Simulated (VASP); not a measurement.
A convergence study with VASP on Pt (fcc): one setting is varied, all else stays as given below, so the limit is that of these other settings.

```
CELL_PARAMETERS angstrom
      0.00000     1.96000     1.96000
      1.96000     0.00000     1.96000
      1.96000     1.96000     0.00000
ATOMIC_POSITIONS crystal
  Pt 0.00000 0.00000 0.00000
```

Level of theory: LDA (Ceperley-Alder, Perdew-Zunger), VASP's LDA PAW potentials (set 64) (plane waves; VASP 6.6.1). The tightest run used: 550 eV cut-off, 22×22×22 Monkhorst-Pack mesh, first-order Methfessel-Paxton smearing of 0.10 eV, potentials Pt.

Question: The settings run are 1×1×1 mesh; 2×2×2 mesh; 3×3×3 mesh; 4×4×4 mesh; 5×5×5 mesh; 6×6×6 mesh; 7×7×7 mesh; 8×8×8 mesh; 9×9×9 mesh; 10×10×10 mesh; 11×11×11 mesh; 12×12×12 mesh; 13×13×13 mesh; 14×14×14 mesh; 15×15×15 mesh; 16×16×16 mesh; 17×17×17 mesh; 18×18×18 mesh; 19×19×19 mesh; 20×20×20 mesh; 21×21×21 mesh; 22×22×22 mesh. From which on does the stress (every component) stay within 0.1 GPa of the tightest run?

Answer: From 12×12×12 mesh on: it is off by 0.01 there and by no more than 0.1 in any finer run, while 11×11×11 mesh is off by 0.31.
```csv
setting,E (eV/atom),pressure (GPa),irreducible k-points,difference judged (GPa)
1×1×1 mesh,-17.4889,-82.89,1,77.62
2×2×2 mesh,-7.6678,-3.43,2,1.84
3×3×3 mesh,-6.8511,3.95,4,9.22
4×4×4 mesh,-7.4801,-5.42,10,0.15
5×5×5 mesh,-7.1855,-0.24,10,5.03
6×6×6 mesh,-7.5194,-5.43,28,0.16
7×7×7 mesh,-7.4594,-3.57,20,1.70
8×8×8 mesh,-7.4959,-5.28,60,0.01
9×9×9 mesh,-7.5319,-5.68,35,0.41
10×10×10 mesh,-7.5005,-5.20,110,0.07
11×11×11 mesh,-7.5072,-5.58,56,0.31
12×12×12 mesh,-7.5017,-5.28,182,0.01
13×13×13 mesh,-7.4916,-5.34,84,0.07
14×14×14 mesh,-7.5004,-5.24,280,0.03
15×15×15 mesh,-7.5008,-5.18,120,0.09
16×16×16 mesh,-7.5007,-5.25,408,0.02
17×17×17 mesh,-7.5034,-5.25,165,0.01
18×18×18 mesh,-7.5014,-5.29,570,0.02
19×19×19 mesh,-7.5010,-5.30,220,0.03
20×20×20 mesh,-7.5005,-5.25,770,0.02
21×21×21 mesh,-7.4992,-5.29,286,0.02
22×22×22 mesh,-7.5009,-5.27,1012,0.00
```

The compound is Pt in the fcc structure. The cell was not relaxed at this level.
